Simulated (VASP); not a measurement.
The cell holds one Sn (diamond) (100) slab, with vacuum along c, ions free to move until forces fall under 0.03 eV/Å, no reconstruction beyond this cell, dipole correction on.

```
Sn
1.0
    4.70613     0.00000     0.00000
    0.00000     4.70613     0.00000
    0.00000     0.00000    35.35124
Sn
12
Cartesian
  1.17653   2.35306   8.49387
  1.17653   0.00000  10.20369
  3.52960   0.00000  11.86169
  3.52960   2.35306  13.52000
  1.17653   2.35306  15.17322
  1.17653   0.00000  16.84734
  3.52960   0.00000  18.50390
  3.52960   2.35306  20.17801
  1.17653   2.35306  21.83124
  1.17653   0.00000  23.48955
  3.52960   0.00000  25.14754
  3.52960   2.35306  26.85736
```

Level of theory: PBE GGA, VASP's PBE PAW potentials (set 64) (plane waves; VASP). Settings: 400 eV cut-off, 6×6×1 Γ-centred mesh, first-order Methfessel-Paxton smearing of 0.10 eV, potentials Sn_d.

Slab and bulk use different k-meshes, so the surface energy is good to a few per cent at best. Unless said otherwise, spin-orbit coupling is left out, though it shifts the bands of the heavy elements here.

Problem. Predict its surface energy, work function, band gap (on the k-mesh).

Solution. 
```
Property                                                    Result
------------------------  ----------------------------------------
surface energy                                           0.88 J/m²
work function                                              4.55 eV
band gap (on the k-mesh)  none (metal, semimetal or under 0.01 eV)
```

The cell is a thin slab with vacuum, built from Sn (diamond, grey tin, stable below 13 °C): (100) face.
